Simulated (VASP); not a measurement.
# From one sheet to two: 1T-SnS2 monolayer, part 2 of 2

Aim: relax 1T-SnS2 monolayer, place its levels against the vacuum, then find how two sheets stack and bind.

VASP 6.6.1, plane waves and PAW; the level of theory is named at each step.

So far. Step 12 (A rigid stacking): Energy at zero smearing: -28.08436 eV.

## (13) Relaxing the bilayer

The lowest stacking relaxes at the monolayer's lattice.

INCAR reads:

```
SYSTEM = SnS2
PREC = Normal
ENCUT = 350
EDIFF = 1E-06
NELM = 120
ISMEAR = 0
SIGMA = 0.03
LREAL = .FALSE.
ALGO = Fast
GGA = PE
IVDW = 12
NBANDS = 22
LORBIT = 11
LWAVE = .FALSE.
LCHARG = .FALSE.
KPAR = 4
IBRION = 2
NSW = 50
ISIF = 2
EDIFFG = -0.015
POTIM = 0.4
MAXMIX = 40
IDIPOL = 3
LDIPOL = .TRUE.
DIPOL = 0.5 0.5 0.5
```

POSCAR reads:

```
SnS2
1.0
    3.6605172481      0.0000000000      0.0000000000
   -1.8302586240      3.1701009278      0.0000000000
    0.0000000000      0.0000000000     26.0381681040
Sn S
2 4
Direct
    0.0000000000      0.0000000000      0.3834579300
    0.0000000000      0.0000000000      0.6165420700
    0.3333333300      0.6666666700      0.3264438600
    0.6666666700      0.3333333300      0.4404720000
    0.3333333300      0.6666666700      0.5595280000
    0.6666666700      0.3333333300      0.6735561400
```

KPOINTS reads:

```
Automatic mesh
0
Gamma
9 9 1
0 0 0
```

The projector-augmented-wave data sets are Sn and S (PBE family, release 64).

Command:

```
> mpirun -np 4 vasp_std
```

Elapsed: 4.3 min, on 4 MPI ranks of AMD EPYC 7R43, shared host; peak memory 0.8 GiB; 15 min of CPU time.

Step by step:

```
step  energy less that of the first step (eV)  largest force (eV/Å)
   1                                   0.0000                0.0315
   2                                  -0.0001                0.0236
   3                                  -0.0003                0.0433
   4                                  -0.0003                0.0919
   5                                  -0.0004                0.0673
   6                                  -0.0004                0.0661
   7                                  -0.0006                0.0649
   8                                  -0.0008                0.0659
   9                                  -0.0012                0.0707
  10                                  -0.0019                0.0765
  11                                  -0.0030                0.0825
  12                                  -0.0043                0.0990
  13                                  -0.0052                0.0878
  14                                  -0.0071                0.0416
  15                                  -0.0081                0.0555
  16                                  -0.0082                0.0331
  17                                  -0.0083                0.0255
  18                                  -0.0083                0.0234
  19                                  -0.0084                0.0138
```

The atoms that moved most (Å):

```
atom     dx     dy      dz  length
  S3  0.000  0.000   0.114   0.114
  S6  0.000  0.000  -0.114   0.114
 Sn2  0.000  0.000  -0.113   0.113
 Sn1  0.000  0.000   0.113   0.113
  S4  0.000  0.000   0.109   0.109
  S5  0.000  0.000  -0.109   0.109
```

Final coordinates:

```xyz
6
Lattice="3.6605 0.0000 0.0000 -1.8303 3.1701 0.0000 0.0000 0.0000 26.0382" Properties=species:S:1:pos:R:3
Sn    0.0000    0.0000   10.0978
Sn    0.0000    0.0000   15.9403
S     0.0000    2.1134    8.6139
S     1.8303    1.0567   11.5785
S     0.0000    2.1134   14.4597
S     1.8303    1.0567   17.4242
```

Numbers from this step:

| Item | Value |
| --- | --- |
| electronic cycles | 155 |
| free energy (TOTEN) | -28.09 eV |
| Fermi energy | -2.003 eV |
| dipole moment | 0, 0, 0 e·Å |
| gap on the k-mesh | 1.581 eV |
| least direct gap on the k-mesh | 1.783 eV |

The run ended after 19 ionic steps, 0.008 eV below its first step, once the forces on the free atoms met EDIFFG = -0.015.

## (14) Levels and bands of the bilayer

The same static run as for one sheet shows what the neighbour does to the levels.

INCAR, as its differences from that of step 13:

```diff
@@ -16,8 +16,2 @@
 KPAR = 4
-IBRION = 2
-NSW = 50
-ISIF = 2
-EDIFFG = -0.015
-POTIM = 0.4
-MAXMIX = 40
 IDIPOL = 3
@@ -25 +19,4 @@
 DIPOL = 0.5 0.5 0.5
+LVHAR = .TRUE.
+LVACPOTAV = .TRUE.
+NEDOS = 1500
```

POSCAR reads:

```
SnS2
1.0
    3.6605172481      0.0000000000      0.0000000000
   -1.8302586240      3.1701009278      0.0000000000
    0.0000000000      0.0000000000     26.0381681040
Sn S
2 4
Direct
    0.0000000000      0.0000000000      0.3878094854
    0.0000000000      0.0000000000      0.6121905146
    0.3333333300      0.6666666700      0.3308196465
    0.6666666700      0.3333333300      0.4446737683
    0.3333333300      0.6666666700      0.5553262317
    0.6666666700      0.3333333300      0.6691803535
```

KPOINTS is that of step 13.

KPOINTS_OPT reads:

```
Line mode
14
Line-mode
Reciprocal
  0.00000000   0.00000000   0.00000000 GAMMA
  0.50000000   0.00000000   0.00000000 M

  0.50000000   0.00000000   0.00000000 M
  0.33333333   0.33333333   0.00000000 K

  0.33333333   0.33333333   0.00000000 K
  0.00000000   0.00000000   0.00000000 GAMMA
```

Command:

```
> mpirun -np 4 vasp_std
```

Elapsed: 80 s, on 4 MPI ranks; peak memory 0.84 GiB.

Numbers from this step:

* electronic cycles: 22
* Fermi energy: -2.002 eV
* least gap on mesh and path: 1.520 eV
* least direct gap on mesh and path: 1.745 eV
* vacuum levels: 4.597, 4.597 eV
* ionisation potentials of the upper and lower face: 6.726, 6.726 eV
* electron affinities of the upper and lower face: 5.206, 5.206 eV

Electronic bands along the path, in eV, zero at the valence-band top; v1 is the highest filled band, c1 the lowest empty one:

```
          point     v4     v3     v2     v1    c1    c2    c3    c4
              Γ  -0.18  -0.18  -0.11  -0.11  2.23  2.87  3.81  3.85
0.46 of the way  -0.94  -0.23  -0.18  -0.04  2.52  2.83  4.80  5.06
              M  -0.72  -0.53  -0.42  -0.23  1.52  1.67  4.67  4.79
0.54 of the way  -1.02  -0.81  -0.56  -0.33  2.28  2.45  5.60  5.83
              K  -1.00  -1.00  -0.44  -0.44  2.34  2.88  5.76  5.76
0.46 of the way  -1.08  -0.89  -0.44  -0.10  2.80  2.83  5.52  5.65
              Γ  -0.18  -0.18  -0.11  -0.11  2.23  2.87  3.81  3.85
```

Of the projections kept (Sn, S), the largest for each band there; the rest of the weight can lie on other orbitals:

```
point      v4      v3      v2      v1       c1       c2       c3       c4
    Γ  S 0.85  S 0.85  S 0.85  S 0.85   S 0.54   S 0.56  Sn 0.73  Sn 0.74
    M  S 0.85  S 0.87  S 0.87  S 0.87  Sn 0.54  Sn 0.54  Sn 0.66  Sn 0.55
    K  S 0.88  S 0.88  S 0.89  S 0.89   S 0.54   S 0.58  Sn 0.59  Sn 0.59
    Γ  S 0.85  S 0.85  S 0.85  S 0.85   S 0.54   S 0.56  Sn 0.73  Sn 0.74
```

The planar average of the electrostatic potential oscillates, so the rows of the table below give means over windows of 1 Å about each position, cut where the curve ends. Its maxima inside the range that stand out by 2 % of the span (Å: eV): 9.3: -5.45, 10.8: -5.51, 13.0: 5.71, 15.2: -5.51, 16.7: -5.45. Its minima: 8.7: -9.23, 10.1: -8.59, 11.5: -9.26, 14.5: -9.26, 15.9: -8.59, 17.4: -9.23.

Zero at the Fermi level. Planar average of the electrostatic potential against height; means over each step:

```
height (Å)  planar average of the electrostatic potential (eV)
         0                                                6.60
         1                                                6.60
         2                                                6.60
         3                                                6.60
         4                                                6.60
         5                                                6.60
         6                                                6.58
         7                                                6.22
         8                                              -0.468
         9                                               -7.34
        10                                               -7.81
        11                                               -6.95
        12                                               -3.19
        13                                                5.28
        14                                               -2.66
        15                                               -7.03
        16                                               -7.86
        17                                               -7.24
        18                                              -0.992
        19                                                6.17
        20                                                6.58
        21                                                6.60
        22                                                6.60
        23                                                6.60
        24                                                6.60
        25                                                6.60
```

Density of states in the PAW spheres, an atom over height of the layer and energy from the Fermi level.

Ten even steps from '_' (0.00 states/eV) to '@' (1.27 states/eV), each cell a mean:
```
____________
..__....__..
@@::@@@@::@@
%%--####--%%
++..----..++
--::----::--
--::::::::--
--==----==--
--==----==--
::::::::::::
..::....::..
..::....::..
..--....--..
____________
__..____..__
..::....::..
__::____::__
__--____--__
__==____==__
__++____++__
____________
____________
```
Columns: height of the layer (Å) from 8.6 to 17.4 (not evenly spaced); rows upwards: energy from the Fermi level (eV) from -7.9 to 0.5.

The map of layer states is cut here 0.5 eV above the Fermi level, so it leaves out the states above that.

The vacuum level lies 6.73 eV above the highest filled level at the upper face; both faces agree, as the slab has next to no dipole.

The program found no field-free point at its default tolerance, but its printed level agrees with the flat part of the planar average.

## (15) Putting the energies together

This step: monolayer and bilayer, PBE + D3(BJ); plane waves and PAW (VASP 6.6.1).

Derived from the runs above.

Numbers from this step:

```yaml
polarisability_per_area_of_the_slab_or_monolayer: 0.3794 Å
gap_with_spin_orbit: 1.579 eV
binding_energy: -19.14 meV/Å²
interlayer_gap: 2.881 Å
bilayer_gap: 1.520 eV
bilayer_level_below_vacuum: 6.726 eV
lattice_a: 3.661 Å
lattice_b: 3.661 Å
thickness: 2.969 Å
monolayer_gap: 1.577 eV
ionisation_potential_at_the_upper_face: 6.755 eV
```

VASP counts both for electrons: a positive EFIELD is a field along -c, and a positive dipole, in electrons times A, points along -c. Field, by row:

```
EFIELD (eV/Å)  dipole along z of the monolayer (e Å)  energy change of the monolayer (eV)
         -0.1                               -0.03058                            -0.001534
            0                                      0                                    0
          0.1                                0.03058                            -0.001534
```

Rigid sheets, 3.1 Å apart. Stackings, by row:

```
                              stacking  energy above the lowest (meV/Å²)
     same orientation, shift 0.00 0.00                                 0
turned by 180 degrees, shift 0.33 0.67                            0.1505
     same orientation, shift 0.67 0.33                            0.9221
     same orientation, shift 0.33 0.67                             13.62
turned by 180 degrees, shift 0.00 0.00                              14.6
```

The polarisability is the slope of the dipole against the field, as a volume for each unit of area.

## (16) Outcome

- lattice a: 3.66 Å
- monolayer gap: 1.58 eV
- gap with spin orbit: 1.58 eV
- binding energy: -19.1 meV/Å²
- interlayer gap: 2.88 Å
- bilayer gap: 1.52 eV
- polarisability per area of the slab or monolayer: 0.379 Å

In words: The monolayer relaxes to a = 3.661 Å and has a gap of 1.58 eV. The ionisation potential is 6.76 eV at both faces. Of 5 rigid stackings the lowest has the upper sheet in the same orientation and shifted by (0.00, 0.00) in cell vectors, and the highest lies 14.6 meV/Å² above it. Relaxed, the sheets lie 2.88 Å apart and bind by 19.1 meV/Å². The next stacking lies close, and only the lowest was relaxed, so the order could change. The second sheet narrows the gap, to 1.52 eV. All runs are without spin polarisation. The bilayer keeps the monolayer's lattice, and only high-symmetry stackings were tried. Semilocal gaps are too small. Levels against the vacuum, binding and the bilayer's gap are without spin-orbit coupling.

[Lines on the potential files, build, host, timing and source positions are cut from VASP's logs without a mark.]

[Logs are printed without paths, hosts, clocks, repeated set-up lines and the standing remarks that a program may print on its own settings, such as how far it seeks lower states.]

[Hosts, paths, dates, database ids (printed as entryN), source tags and the programs' standing remarks are cut or masked in the printed files.]

[Runs that stopped without an error message from VASP are left out.]

[In band tables of VASP the shares of atoms and orbitals are scaled to a sum of 1 inside the atoms' spheres.]
